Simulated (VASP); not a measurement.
Given:

```
CELL_PARAMETERS angstrom
      1.74117    -3.01579     0.00000
      1.74117     3.01579     0.00000
      0.00000     0.00000     6.18787
ATOMIC_POSITIONS crystal
  Ti 0.00000 0.00000 0.00000
  Se 0.33333 0.66667 0.24120
  Se 0.66667 0.33333 0.75880
```

Method: r2SCAN meta-GGA, VASP's PBE PAW potentials (set 64) (plane waves; VASP). Run with 520 eV cut-off, 10×10×5 Γ-centred mesh, first-order Methfessel-Paxton smearing of 0.10 eV, potentials Ti_sv Se.

### Question
The ions and cell shape at fixed volume are relaxed. Predict the relaxed structure.

### Answer

```
CELL_PARAMETERS angstrom
      1.76361    -3.05465     0.00000
      1.76361     3.05465     0.00000
      0.00000     0.00000     6.03142
ATOMIC_POSITIONS crystal
  Ti 0.00000 0.00000 0.00000
  Se 0.33333 0.66667 0.25285
  Se 0.66667 0.33333 0.74715
```
Space group P-3m1 (164), at a tolerance of 0.03 Å.

### Question
How much energy does the relaxation gain?

### Answer
The energy (σ→0) changes by -17.1 meV/atom, in 5 ionic steps.

```
step  E(σ→0) (eV)  max force (eV/Å)  pressure (GPa)  volume (Å³)
----  -----------  ----------------  --------------  -----------
1        -45.4188             0.705            5.88        64.99
2        -45.4522             0.265            3.90        64.99
3        -45.4586             0.032            2.59        64.99
4        -45.4679             0.014            2.16        64.99
5        -45.4701             0.003            1.84        64.99
```

The compound is TiSe2 in the 1T layered structure. This cell is one point of a volume scan, at 0.94 of the reference volume. Symmetry was kept, so distortions that lower it aren't found.
